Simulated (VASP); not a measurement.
Computed with PBE GGA with D3 dispersion (Becke-Johnson damping), VASP's PBE PAW potentials (set 64) (plane waves; VASP).

A VASP calculation is set up with these files.

File POSCAR:
```
TiS2 monolayer
1
    3.4326006329    -0.0000000000     0.0000000000
   -1.7163003164     2.9727196537     0.0000000000
    0.0000000000     0.0000000000    19.3541414148
S Ti
2 1
Direct
  0.6666670000   0.3333330000   0.4257973825
  0.3333330000   0.6666670000   0.5742026175
  0.0000000000   0.0000000000   0.5000000000
```

### INCAR
```
SYSTEM = TiS2 monolayer
PREC = Accurate
ENCUT = 400
EDIFF = 1E-6
NELM = 100
ALGO = Normal
LREAL = .FALSE.
LASPH = .TRUE.
ISMEAR = 1
SIGMA = 0.1
GGA = PE
IVDW = 12
LMAXMIX = 4
LWAVE = .FALSE.
LCHARG = .FALSE.
IBRION = 2
ISIF = 2
NSW = 30
EDIFFG = -0.02
```

### KPOINTS
```
kpoints
0
Gamma
 18 18 1
```

POTCAR, in this order: S Ti_sv (PBE.64 set). Program: vasp_std.

Output

### OSZICAR
```
       N       E                     dE             d eps       ncg     rms          rms(c)
DAV:   1     0.156391072573E+03    0.15639E+03   -0.10443E+04  1480   0.101E+03
DAV:   2    -0.160073160145E+01   -0.15799E+03   -0.15579E+03  1544   0.268E+02
DAV:   3    -0.230044079484E+02   -0.21404E+02   -0.21278E+02  2088   0.902E+01
DAV:   4    -0.239076235609E+02   -0.90322E+00   -0.90276E+00  1664   0.174E+01
DAV:   5    -0.239678160842E+02   -0.60193E-01   -0.60191E-01  1888   0.352E+00    0.144E+01
DAV:   6    -0.210505834631E+02    0.29172E+01   -0.43022E+01  1672   0.526E+01    0.116E+01
DAV:   7    -0.203369019025E+02    0.71368E+00   -0.24004E+01  1688   0.350E+01    0.592E+00
DAV:   8    -0.201096491989E+02    0.22725E+00   -0.66977E+00  1488   0.198E+01    0.383E+00
DAV:   9    -0.199487666939E+02    0.16088E+00   -0.98953E-01  1512   0.758E+00    0.954E-01
DAV:  10    -0.199446232024E+02    0.41435E-02   -0.48350E-02  1616   0.161E+00    0.532E-01
DAV:  11    -0.199546132825E+02   -0.99901E-02   -0.58777E-02  1744   0.158E+00    0.808E-01
DAV:  12    -0.199425913699E+02    0.12022E-01   -0.84540E-02  1744   0.197E+00    0.801E-02
DAV:  13    -0.199428730067E+02   -0.28164E-03   -0.16273E-03  1296   0.325E-01    0.946E-02
DAV:  14    -0.199427501915E+02    0.12282E-03   -0.99698E-04  1672   0.190E-01    0.289E-02
DAV:  15    -0.199429378802E+02   -0.18769E-03   -0.24929E-04  1640   0.934E-02    0.406E-02
DAV:  16    -0.199430899249E+02   -0.15204E-03   -0.31552E-05  1464   0.359E-02    0.223E-02
DAV:  17    -0.199431550853E+02   -0.65160E-04   -0.90288E-06  1504   0.156E-02    0.850E-03
DAV:  18    -0.199431893088E+02   -0.34223E-04   -0.96893E-06  1328   0.153E-02    0.680E-03
DAV:  19    -0.199432075910E+02   -0.18282E-04   -0.41395E-06  1192   0.107E-02    0.572E-03
DAV:  20    -0.199432228753E+02   -0.15284E-04   -0.20045E-06   984   0.848E-03    0.291E-03
DAV:  21    -0.199432344344E+02   -0.11559E-04   -0.13576E-06  1016   0.578E-03    0.917E-04
DAV:  22    -0.199432417209E+02   -0.72865E-05   -0.40858E-07  1000   0.299E-03    0.211E-03
DAV:  23    -0.199432434424E+02   -0.17215E-05   -0.11757E-07   784   0.226E-03    0.975E-04
DAV:  24    -0.199432441176E+02   -0.67518E-06   -0.54092E-08   680   0.120E-03
   1 F= -.20744497E+02 E0= -.20744578E+02  d E =-.207445E+02
       N       E                     dE             d eps       ncg     rms          rms(c)
DAV:   1    -0.199470103672E+02   -0.37669E-02   -0.69626E-01  1184   0.389E+00    0.536E-01
DAV:   2    -0.199497283842E+02   -0.27180E-02   -0.34765E-02  1304   0.126E+00    0.286E-01
DAV:   3    -0.199495418870E+02    0.18650E-03   -0.34523E-03  1680   0.497E-01    0.140E-01
DAV:   4    -0.199495325414E+02    0.93457E-05   -0.21574E-03  1624   0.320E-01    0.149E-01
DAV:   5    -0.199494412918E+02    0.91250E-04   -0.11041E-03  1464   0.248E-01    0.259E-02
DAV:   6    -0.199494390123E+02    0.22795E-05   -0.35029E-05  1296   0.553E-02    0.115E-02
DAV:   7    -0.199494392536E+02   -0.24134E-06   -0.33215E-06  1120   0.125E-02
   2 F= -.20753561E+02 E0= -.20753694E+02  d E =-.906367E-02
       N       E                     dE             d eps       ncg     rms          rms(c)
DAV:   1    -0.199481192598E+02    0.13198E-02   -0.38358E-01  1184   0.289E+00    0.388E-01
DAV:   2    -0.199496070679E+02   -0.14878E-02   -0.19300E-02  1312   0.944E-01    0.214E-01
DAV:   3    -0.199495004058E+02    0.10666E-03   -0.18197E-03  1688   0.367E-01    0.105E-01
DAV:   4    -0.199495001098E+02    0.29593E-06   -0.11303E-03  1632   0.232E-01    0.110E-01
DAV:   5    -0.199494506306E+02    0.49479E-04   -0.61436E-04  1472   0.186E-01    0.186E-02
DAV:   6    -0.199494497676E+02    0.86304E-06   -0.19072E-05  1296   0.414E-02    0.839E-03
DAV:   7    -0.199494501805E+02   -0.41289E-06   -0.16695E-06   800   0.918E-03
   3 F= -.20755678E+02 E0= -.20755857E+02  d E =-.111808E-01
```

**OUTCAR**
```
------------------------ aborting loop because EDIFF is reached ----------------------------------------
 Edisp (eV)   -0.80623
  FORCE on cell =-STRESS in cart. coord.  units (eV):
  Direction    XX          YY          ZZ          XY          YZ          ZX
  --------------------------------------------------------------------------------------
  Total      -1.09290    -1.09290    -0.11632    -0.00000     0.00000    -0.00000
  in kB      -8.86627    -8.86627    -0.94366    -0.00000     0.00000    -0.00000
  external pressure =       -6.23 kB  Pullay stress =        0.00 kB
  volume of cell :      197.49
      direct lattice vectors                 reciprocal lattice vectors
     3.432600633  0.000000000  0.000000000     0.291324307  0.168196150  0.000000000
    -1.716300316  2.972719654  0.000000000     0.000000000  0.336392299  0.000000000
     0.000000000  0.000000000 19.354141415     0.000000000  0.000000000  0.051668528
 POSITION                                       TOTAL-FORCE (eV/Angst)
 -----------------------------------------------------------------------------------
      1.71630      0.99091      8.27123         0.000000     -0.000000      0.004096
     -0.00000      1.98181     11.08291        -0.000000      0.000000     -0.004096
      0.00000      0.00000      9.67707         0.000000      0.000000      0.000000
 -----------------------------------------------------------------------------------
    total drift:                                0.000000      0.000000      0.000000
  FREE ENERGIE OF THE ION-ELECTRON SYSTEM (eV)
  ---------------------------------------------------
  free  energy   TOTEN  =       -20.7556778325 eV

  energy  without entropy=      -20.7562161134  energy(sigma->0) =      -20.75585726

 reached required accuracy - stopping structural energy minimisation
```
(Selected blocks of OUTCAR.)

File CONTCAR:
```
TiS2 monolayer
   1.00000000000000
     3.4326006328999998    0.0000000000000000    0.0000000000000000
    -1.7163003163999999    2.9727196537000000    0.0000000000000000
     0.0000000000000000    0.0000000000000000   19.3541414148000008
  S               Ti
     2     1
Direct
     0.6666669999999968    0.3333330000000032    0.4273622124530344
     0.3333330000000032    0.6666669999999968    0.5726377875469656
     0.0000000000000000    0.0000000000000000    0.5000000000000000
```

File OUTCAR:
```
 val. band max:       -2.5598391760   @ k =   0.0000   0.0000   0.0000

 cond. band min:      -2.4368355851   @ k =   0.5000  -0.0000   0.0000


 Fermi energy:        -2.4888017038

 k-point     1 :       0.0000    0.0000    0.0000
  band No.  band energies     occupation
      1     -60.2813      2.00000
      2     -36.5147      2.00000
      3     -36.4615      2.00000
      4     -36.4615      2.00000
      5     -16.0216      2.00000
      6     -14.7863      2.00000
      7      -7.0605      2.00000
      8      -5.3531      2.00000
      9      -5.3531      2.00000
     10      -3.8754      2.00000
     11      -2.5598      1.92693
     12      -2.5598      1.92689
     13      -2.1201     -0.00000
     14      -2.1201     -0.00000
     15      -1.4258     -0.00000
     16       1.0689      0.00000

 k-point     2 :       0.0556   -0.0000    0.0000
  band No.  band energies     occupation
      1     -60.2810      2.00000
      2     -36.5140      2.00000
      3     -36.4651      2.00000
      4     -36.4623      2.00000
      5     -15.9865      2.00000
      6     -14.7757      2.00000
      7      -7.0204      2.00000
      8      -5.4672      2.00000
      9      -5.3396      2.00000
     10      -3.7777      2.00000
     11      -2.9277      2.00000
     12      -2.7810      2.00029
     13      -1.9869     -0.00000
     14      -1.9050     -0.00000
     15      -1.3559     -0.00000
     16       0.9226      0.00000

 k-point     3 :       0.1111   -0.0000    0.0000
  band No.  band energies     occupation
      1     -60.2800      2.00000
      2     -36.5120      2.00000
      3     -36.4756      2.00000
      4     -36.4647      2.00000
      5     -15.8835      2.00000
      6     -14.7451      2.00000
      7      -6.9028      2.00000
      8      -5.7264      2.00000
      9      -5.3026      2.00000
     10      -3.5894      2.00000
     11      -3.5817      2.00000
     12      -3.1160      2.00000
     13      -1.9373     -0.00000
...
```

The cell holds a wide vacuum, so values per volume refer to the whole cell.

The cell is a sheet with vacuum, built from a generated structure.
